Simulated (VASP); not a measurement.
Write the native input for VASP 6.6.1 that does the following.

```
Task                   : work function
Functional             : PBE
Dispersion             : D3(BJ)
Potentials or basis    : VASP PAW PBE potentials, release 64 (N, Si, Mo_sv)
Cutoff                 : 520 eV
k mesh                 : 15 × 15 × 1
Occupations            : gaussian, width 0.04 eV
Spin                   : no spin polarisation
Dipole correction      : yes
Further INCAR settings : ALGO = Normal; EDIFF = 1e-06
```

The structure of Si2MoN4 lies in POSCAR:

```
Si2MoN4                                 
1.0
    2.7760588100      0.0000000000      0.0000000000
   -1.3880294100      2.4041373900      0.0000000000
    0.0000000000      0.0000000000     28.4332588800
  N               Si              Mo            
     4     2     1
Direct
     0.3333330000000032    0.6666669999999968    0.3740984458214920
     0.0000000000000000    0.0000000000000000    0.4549274646744777
     0.0000000000000000    0.0000000000000000    0.5450725353255224
     0.3333330000000032    0.6666669999999968    0.6259015541785079
     0.0000000000000000    0.0000000000000000    0.3940181003421477
     0.0000000000000000    0.0000000000000000    0.6059818996578523
     0.6666659999999993    0.3333340000000007    0.5000000000000000
```

The cell was built by a generator and needn't be a form met in nature.

One way to write it, as run:

INCAR

```
SYSTEM = Si2MoN4
PREC = Accurate
ENCUT = 520
EDIFF = 1E-6
ISMEAR = 0
SIGMA = 0.04
LREAL = .FALSE.
LASPH = .TRUE.
NELM = 80
ALGO = Normal
ISIF = 2
LWAVE = .FALSE.
LCHARG = .TRUE.
LDIPOL = .TRUE.
IDIPOL = 3
DIPOL = 0.5 0.5 0.500
GGA = PE
IVDW = 12
LELF = .TRUE.
LVHAR = .TRUE.
LVACPOTAV = .TRUE.
```

KPOINTS

```
Automatic mesh
0
G
  15 15 1
  0 0 0
```

Potentials or basis: VASP PAW PBE potentials, release 64 (N, Si, Mo_sv).

Run with:

```bash
$ cat potpaw_PBE.64/N/POTCAR potpaw_PBE.64/Si/POTCAR potpaw_PBE.64/Mo_sv/POTCAR > POTCAR
$ mpirun -np 1 vasp_std > vasp.out
```

Results of the run:

- Largest force: 0.003 eV/Å
- Band gap on the k mesh: 2.75 eV, direct
- Dispersion energy per atom: -0.285 eV
- Ionisation potential of the upper face: 5.89 eV

Wall time 2.4 min on 1 thread of Intel(R) Xeon(R) Platinum 8488C (Sapphire Rapids) (shared host), peak memory 0.42 GiB.
